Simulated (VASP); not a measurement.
All values below come from PBE GGA, VASP's PBE PAW potentials (set 64) (plane waves; VASP).

The input files of a VASP run:

**INCAR**
```
ISMEAR=0
LREAL=F   ! projection in real space or not
SYSTEM=BN
NELECT=16.1
ALGO=Normal
ENCUT=520   ! plane-wave cut-off (eV)
EDIFF=1E-6
LCHARG=F
NELM=100   ! most electronic steps
SIGMA=0.05   ! width (eV)
LWAVE=F
ISIF=2   ! forces and stress, cell fixed
PREC=Accurate
LASPH=T   ! aspherical one-centre terms
GGA=PE
```

File POSCAR:
```
BN
1
    1.2770400000    -2.2118990000     0.0000000000
    1.2770400000     2.2118990000     0.0000000000
    0.0000000000     0.0000000000     6.7932000000
B N
2 2
Direct
  0.3333330000   0.6666670000   0.2500000000
  0.6666670000   0.3333330000   0.7500000000
  0.6666670000   0.3333330000   0.2500000000
  0.3333330000   0.6666670000   0.7500000000
```

File KPOINTS:
```
Automatic mesh
0
Gamma
9 9 3
0 0 0
```

POTCAR, in this order: B N (PBE.64 set). Program: vasp_std.

Output of the run:

**OSZICAR**
```
       N       E                     dE             d eps       ncg     rms          rms(c)
DAV:   1     0.645979428987E+02    0.64598E+02   -0.82674E+03   576   0.123E+03
DAV:   2    -0.329799478362E+02   -0.97578E+02   -0.90546E+02   864   0.258E+02
DAV:   3    -0.377183188458E+02   -0.47384E+01   -0.46998E+01   712   0.594E+01
DAV:   4    -0.377697708223E+02   -0.51452E-01   -0.51422E-01   724   0.700E+00
DAV:   5    -0.377705350775E+02   -0.76426E-03   -0.76419E-03   720   0.864E-01    0.107E+01
DAV:   6    -0.347936764323E+02    0.29769E+01   -0.79843E+00   656   0.229E+01    0.478E+00
DAV:   7    -0.345643407502E+02    0.22934E+00   -0.39905E-01   720   0.570E+00    0.301E+00
DAV:   8    -0.344917101414E+02    0.72631E-01   -0.28974E-01   696   0.405E+00    0.399E-01
DAV:   9    -0.344883631049E+02    0.33470E-02   -0.11809E-02   712   0.964E-01    0.175E-01
DAV:  10    -0.344892484755E+02   -0.88537E-03   -0.13711E-03   692   0.315E-01    0.402E-02
DAV:  11    -0.344893504901E+02   -0.10201E-03   -0.23429E-04   728   0.133E-01    0.271E-02
DAV:  12    -0.344893465691E+02    0.39210E-05   -0.53569E-05   696   0.644E-02    0.453E-03
DAV:  13    -0.344893469507E+02   -0.38158E-06   -0.21146E-06   640   0.135E-02
   1 F= -.34489347E+02 E0= -.34488647E+02  d E =-.139958E-02
```

OUTCAR:
```
------------------------ aborting loop because EDIFF is reached ----------------------------------------
  FORCE on cell =-STRESS in cart. coord.  units (eV):
  Direction    XX          YY          ZZ          XY          YZ          ZX
  --------------------------------------------------------------------------------------
  Total       -2.8736743     -2.8736764      1.1359079      0.0000000      0.0000000      0.0000000
  in kB     -119.9703518   -119.9704426     47.4219622      0.0000000      0.0000000      0.0000000
  external PRESSURE =     -64.1729441 kB  Pullay stress =       0.0000000 kB
  volume of cell :       38.38
      direct lattice vectors                 reciprocal lattice vectors
     1.277040000 -2.211899000  0.000000000     0.391530414 -0.226050104  0.000000000
     1.277040000  2.211899000  0.000000000     0.391530414  0.226050104  0.000000000
     0.000000000  0.000000000  6.793200000     0.000000000  0.000000000  0.147206030
  FREE ENERGIE OF THE ION-ELECTRON SYSTEM (eV)
  ---------------------------------------------------
  free  energy   TOTEN  =       -34.4893469507 eV

  energy  without entropy=      -34.4879473705  energy(sigma->0) =      -34.48864716
```
(Selected blocks of OUTCAR.)

**OUTCAR**
```
 val. band max:        6.2401685023   @ k =   0.4444   0.1111   0.3333

 cond. band min:       6.3578003862   @ k =   0.4444   0.0000   0.0000


 Fermi energy:         6.2412418141

 k-point     1 :       0.0000    0.0000    0.0000
  band No.  band energies     occupation
      1     -15.6057      2.00000
      2     -15.3515      2.00000
      3      -4.0320      2.00000
      4      -2.0753      2.00000
      5       0.4396      2.00000
      6       0.4397      2.00000
      7       0.4724      2.00000
      8       0.4725      2.00000
      9       6.8583      0.00000
     10      11.6220      0.00000
     11      12.9115      0.00000
     12      12.9181      0.00000

 k-point     2 :       0.1111    0.0000    0.0000
  band No.  band energies     occupation
      1     -15.3755      2.00000
      2     -15.1285      2.00000
      3      -3.7166      2.00000
      4      -1.7930      2.00000
      5      -0.4956      2.00000
      6      -0.4688      2.00000
      7       0.0226      2.00000
      8       0.0616      2.00000
      9       7.2865      0.00000
     10      11.4455      0.00000
     11      12.5222      0.00000
     12      12.8836      0.00000

 k-point     3 :       0.2222    0.0000    0.0000
  band No.  band energies     occupation
      1     -14.7104      2.00000
      2     -14.4860      2.00000
      3      -2.7936      2.00000
      4      -2.6241      2.00000
      5      -2.5794      2.00000
      6      -0.9804      2.00000
      7      -0.8659      2.00000
      8      -0.8175      2.00000
      9       8.3263      0.00000
     10      10.5981      0.00000
     11      11.2861      0.00000
     12      11.9442      0.00000

 k-point     4 :       0.3333    0.0000    0.0000
  band No.  band energies     occupation
      1     -13.7201      2.00000
      2     -13.5392      2.00000
      3      -4.9339      2.00000
      4      -4.8638      2.00000
      5      -1.6890      2.00000
      6      -1.6342      2.00000
...
```

The cell is charged (16.1 electrons instead of 16), with a uniform compensating background. The extra charge partly fills the conduction band, so the run is metallic: the printed "val. band max" and "cond. band min" are both conduction-band levels, and their difference isn't the band gap of BN. The total energy and the stress also depend on the background and on the arbitrary zero of the potential, so they can't be compared with those of the neutral cell or read as the real stress of BN.

The compound is BN in the hex structure. The cell was not relaxed at this level. The k-mesh is coarse (spacing up to 0.32 per Å, 2π included), so the numbers may not be converged in it. The run is one of a series of settings (NELECT = 16.1 against the base run), some of them coarse on purpose.
